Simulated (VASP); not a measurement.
# La3AlN (P1) in VASP: single point with PBEsol

Aim: the single point of La3AlN with PBEsol.

All numbers are computed with VASP 6.6.1; they aren't measurements. Logs are shortened: lines on timing, memory, paths and dates and some standing lists are left out, and cuts for length are marked.

### 1 The cell of the first run

The typed cell holds 5 atoms: a = 4.882 Å, b = 4.978 Å, c = 4.824 Å, α = 90.64°, β = 91.04°, γ = 89.39°.

### 2 Single point, PBEsol

Contents of INCAR:

```
PREC = Accurate
ENCUT = 600
EDIFF = 1E-6
ISMEAR = 1
SIGMA = 0.1878
LREAL = F
LASPH = T
NELM = 200
ALGO = Normal
ISIF = 2
LWAVE = F
LCHARG = F
GGA = PS
NBANDS = 28
GGA_COMPAT = F
LMAXMIX = 6
```

Contents of KPOINTS:

```
Automatic mesh
0
Gamma
  4 4 4
  0.5 0 0
```

Contents of POSCAR:

```
La3AlN
1.0
    4.8819176600      0.0259253900     -0.0441618400
    0.0259253900      4.9778241700     -0.0274527600
   -0.0441618400     -0.0274527600      4.8233017900
La N Al
3 1 1
Direct
    0.5113820000      0.4864830000      0.0003040000
    0.9948410000      0.5008600000      0.4914630000
    0.4927120000      0.0093490000      0.4985190000
    0.4979350000      0.5098670000      0.5082760000
    0.0164180000      0.9935270000      0.0034740000
```

Potentials or basis: VASP PAW PBE potentials, release 64 (La, N, Al).

Command:

```console
$ cat potpaw_PBE.64/La/POTCAR potpaw_PBE.64/N/POTCAR potpaw_PBE.64/Al/POTCAR > POTCAR
$ mpirun -np 1 vasp_std > vasp.out
```

OUTCAR:

```text
PREC = Accurate
   ENCUT = 600
   EDIFF = 1E-6
   ISMEAR = 1
   LREAL = F
   LASPH = T
   NELM = 200
   ISIF = 2
   GGA = PS

 ion  position               nearest neighbor table
   1  0.511  0.486  0.000-   4 2.38   4 2.45   2 3.31   3 3.37   3 3.40   2 3.44   5 3.46   5 3.46
                             5 3.48   2 3.49   2 3.49   3 3.52   3 3.57
   2  0.995  0.501  0.491-   4 2.43   4 2.46   1 3.31   5 3.42   3 3.43   5 3.44   1 3.44   5 3.46
                             3 3.48   1 3.49   1 3.49   3 3.51   3 3.53
   3  0.493  0.009  0.499-   4 2.49   4 2.49   5 3.30   1 3.37   5 3.40   1 3.40   2 3.43   2 3.48
                             5 3.50   2 3.51   1 3.52   2 3.53   1 3.57
   4  0.498  0.510  0.508-   1 2.38   2 2.43   1 2.45   2 2.46   3 2.49   3 2.49
   5  0.016  0.994  0.003-   3 3.30   3 3.40   2 3.42   2 3.44   1 3.46   2 3.46   1 3.46   1 3.48
                             3 3.50

  LATTYP: Found a triclinic cell.
 ALAT       =     4.8235820797
 B/A-ratio  =     1.4098026290
 C/A-ratio  =     1.0320063594
 COS(alpha) =     0.0003953382
 COS(beta)  =     0.0112534144
 COS(gamma) =     0.6962310834

  Lattice vectors:

 A1 = (   0.0441618400,   0.0274527600,  -4.8233017900)
 A2 = (  -4.8377558200,   0.0015273700,  -4.7791399500)
 A3 = (   0.0259253900,   4.9778241700,  -0.0274527600)

Analysis of symmetry for initial positions (statically):
=====================================================================
 Subroutine PRICEL returns:
 Original cell was already a primitive cell.

 Routine SETGRP: Setting up the symmetry group for a
 triclinic supercell.

 Subroutine GETGRP returns: Found  1 space group operations
 (whereof  1 operations were pure point group operations)
 out of a pool of  2 trial point group operations.

The static configuration has the point symmetry C_1 .

Analysis of symmetry for dynamics (positions and initial velocities):
=====================================================================
 Subroutine PRICEL returns:
 Original cell was already a primitive cell.

 Routine SETGRP: Setting up the symmetry group for a
 triclinic supercell.

 Subroutine GETGRP returns: Found  1 space group operations
 (whereof  1 operations were pure point group operations)
 out of a pool of  2 trial point group operations.

The dynamic configuration has the point symmetry C_1 .

 Subroutine INISYM returns: Found  1 space group operations
 (whereof  1 operations are pure point group operations),
 and found     1 'primitive' translations

[... 103 lines left out ...]
   NSW    =      0    number of steps for IOM
   IBRION =     -1    ionic relax: 0-MD 1-quasi-New 2-CG
   NFREE  =      0    steps in history (QN), initial steepest desc. (CG)
   ISIF   =      2    stress and relaxation
   ISYM   =      2    0-nonsym 1-usesym 2-fastsym
   POTIM  = 0.5000    time-step for ionic-motion
   TEBEG  =    0.0;   TEEND  =   0.0 temperature during run
   PSTRESS=    0.0 pullay stress
   NELECT =      41.0000    total number of electrons
   NUPDOWN=      -1.0000    fix difference up-down
   EMIN   =  10.00;   EMAX   =-10.00  energy-range for DOS
   EFERMI =   0.00;   METHOD = LEGACY
   ISMEAR =     1;   SIGMA  =   0.19  broadening in eV -4-tet -1-fermi 0-gaus
   EFERMI_NEDOS =   21; number of points for ismear=-14 and -15
   IALGO  =     38    algorithm
   IMIX   =      4    mixing-type and parameters
     AMIX     =   0.40;   BMIX     =  1.00
     AMIX_MAG =   1.60;   BMIX_MAG =  1.00
  volume/ion in A,a.u.               =      23.44       158.18
  Fermi-wavevector in a.u.,A,eV,Ry     =   1.153538  2.179870 18.104580  1.330649
  Thomas-Fermi vector in A             =   2.290181
   LORBIT       =      0    0 simple, 1 ext, 2 COOP (PROOUT), +10 PAW based schemes
   GGA     = PS    functional components
   LHFCALC =     F    Hartree Fock is set to
   AEXX    =    0.0000 exact exchange contribution
   IVDW    =     0    specifies the selected vdW correction
   LEPSILON=     F    determine dielectric tensor
   LRPA    =     F    only Hartree local field effects (RPA)
 non-spin polarized calculation
 Methfessel and Paxton  Order N= 1 SIGMA  =   0.19
  energy-cutoff  :      600.00
  volume of cell :      117.20
 maximum number of plane-waves:      3927
   NGX = 19   NGY = 19   NGZ = 19

 number of electron      40.9999999 magnetization

 Free energy of the ion-electron system (eV)
  ---------------------------------------------------
  ext. energy  EPLUGINS =         0.00000000
  ---------------------------------------------------
  free energy    TOTEN  =       -32.41903956 eV

  energy without entropy =      -32.42243548  energy(sigma->0) =      -32.42017153

 E-fermi :   8.7326     XC(G=0): -10.4538

 val. band max:        8.7259291875   @ k =  -0.3750   0.5000   0.2500
 cond. band min:       8.7651371968   @ k =  -0.1250  -0.2500   0.2500
 fundamental gap:      0.0392080093
 Fermi energy:         8.7326290316

 k-point     1 :       0.1250    0.0000    0.0000
  band No.  band energies     occupation
      1     -23.6600      2.00000
      2     -23.1974      2.00000
      3     -23.0847      2.00000
      4      -8.3820      2.00000
      5      -8.2689      2.00000
      6      -8.2434      2.00000
[... 733 lines left out ...]
     27      11.2140     -0.00000
     28      11.2816     -0.00000

 [... further k-points ...]

------------------------ aborting loop because EDIFF is reached ----------------------------------------

  FORCE on cell =-STRESS in cart. coord.  units (eV):
  Direction    XX          YY          ZZ          XY          YZ          ZX
  --------------------------------------------------------------------------------------
  -------------------------------------------------------------------------------------
  Total        5.3047410      3.2103887      6.2713507     -0.2471851      0.2886455      0.5361099
  in kB       72.5206551     43.8889450     85.7350918     -3.3792461      3.9460471      7.3291119
  external PRESSURE =      67.3815640 kB  Pullay stress =       0.0000000 kB

 VOLUME and BASIS-vectors are now :
 -----------------------------------------------------------------------------
  energy-cutoff  :      600.00
  volume of cell :      117.20
      direct lattice vectors                 reciprocal lattice vectors
     4.881917660  0.025925390 -0.044161840     0.204860064 -0.001056636  0.001869671
     0.025925390  4.977824170 -0.027452760    -0.001056636  0.200902741  0.001133803
    -0.044161840 -0.027452760  4.823301790     0.001869671  0.001133803  0.207350429

 POSITION                                       TOTAL-FORCE (eV/Angst)
 -----------------------------------------------------------------------------------
      2.50912      2.43488     -0.03447        -0.156277      0.300939      0.110378
      4.84801      2.50549      2.31279         0.278811      0.218909      0.156048
      2.38361      0.04563      2.38249         0.144053     -0.486759      0.154129
      2.42165      2.53698      2.41558        -0.048358     -0.056134     -0.317314
      0.10576      4.94593     -0.01124        -0.218229      0.023044     -0.103240
 -----------------------------------------------------------------------------------
    total drift:                               -0.000055      0.000194     -0.000079

  FREE ENERGIE OF THE ION-ELECTRON SYSTEM (eV)
  ---------------------------------------------------
  free  energy   TOTEN  =       -32.4190395621 eV

  energy  without entropy=      -32.4224354772  energy(sigma->0) =      -32.42017153
```

OSZICAR:

```text
N       E                     dE             d eps       ncg     rms          rms(c)
DAV:   1     0.529097509526E+03    0.52910E+03   -0.15301E+04  1792   0.223E+03
DAV:   2     0.946241160700E+02   -0.43447E+03   -0.42426E+03  2672   0.396E+02
DAV:   3    -0.177098828464E+02   -0.11233E+03   -0.11058E+03  3108   0.219E+02
DAV:   4    -0.352093986971E+02   -0.17500E+02   -0.17212E+02  3520   0.938E+01
DAV:   5    -0.366674310480E+02   -0.14580E+01   -0.14471E+01  3496   0.301E+01    0.116E+01
DAV:   6    -0.325346379287E+02    0.41328E+01   -0.35284E+01  3208   0.291E+01    0.564E+00
DAV:   7    -0.324644835251E+02    0.70154E-01   -0.36720E+00  3176   0.157E+01    0.310E+00
DAV:   8    -0.324289868640E+02    0.35497E-01   -0.47099E-01  3368   0.533E+00    0.860E-01
DAV:   9    -0.324186658163E+02    0.10321E-01   -0.97704E-02  3400   0.188E+00    0.294E-01
DAV:  10    -0.324190611728E+02   -0.39536E-03   -0.10788E-02  3392   0.796E-01    0.139E-01
DAV:  11    -0.324189992947E+02    0.61878E-04   -0.12669E-03  3472   0.253E-01    0.494E-02
DAV:  12    -0.324190254191E+02   -0.26124E-04   -0.19116E-04  3560   0.999E-02    0.173E-02
DAV:  13    -0.324190331324E+02   -0.77132E-05   -0.32175E-05  3584   0.407E-02    0.127E-02
DAV:  14    -0.324190371543E+02   -0.40220E-05   -0.15434E-05  3584   0.257E-02    0.797E-03
DAV:  15    -0.324190392990E+02   -0.21447E-05   -0.13307E-05  3480   0.221E-02    0.215E-03
DAV:  16    -0.324190395621E+02   -0.26304E-06   -0.10155E-06  1552   0.118E-02
   1 F= -.32419040E+02 E0= -.32420172E+02  d E =0.339592E-02
```

stdout:

```text
POSCAR found type information on POSCAR LaN Al
 POSCAR found :  3 types and       5 ions
 scaLAPACK will be used
 -----------------------------------------------------------------------------
|                                                                             |
|                                                                             |
|     You enforced a specific xc type in the INCAR file but a different       |
|     I HOPE YOU KNOW WHAT YOU ARE DOING!                                     |
|                                                                             |
 -----------------------------------------------------------------------------

 LDA part: xc-table for (Slater+PW92), standard interpolation
 POSCAR, INCAR and KPOINTS ok, starting setup
 FFT: planning ... GRIDC
 FFT: planning ... GRID_SOFT
 FFT: planning ... GRID
 WAVECAR not read
 entering main loop
```

It took 2.4 min on 1 thread of Intel Xeon 8481C, shared host; peak memory 0.34 GiB.

Results:

* Free energy: -32.4190 eV
* Pressure: 6.7 GPa
* Largest force: 0.531 eV/Å
* Band gap on the k mesh: zero (an odd number of electrons rules out a gap without spin polarisation)

Forces in eV/Å, atoms in the order of the input:
```
La  -0.156  0.301  0.110
La   0.279  0.219  0.156
La   0.144 -0.487  0.154
N   -0.048 -0.056 -0.317
Al  -0.218  0.023 -0.103
```

Caveat: the cell stands under pressure; the PAW data sets were made with another functional, which shifts forces and pressure a little; spin-orbit coupling is left out, which moves the levels of the heavy elements.

The gap in the log of VASP goes by the Fermi energy; the results here count the filled bands.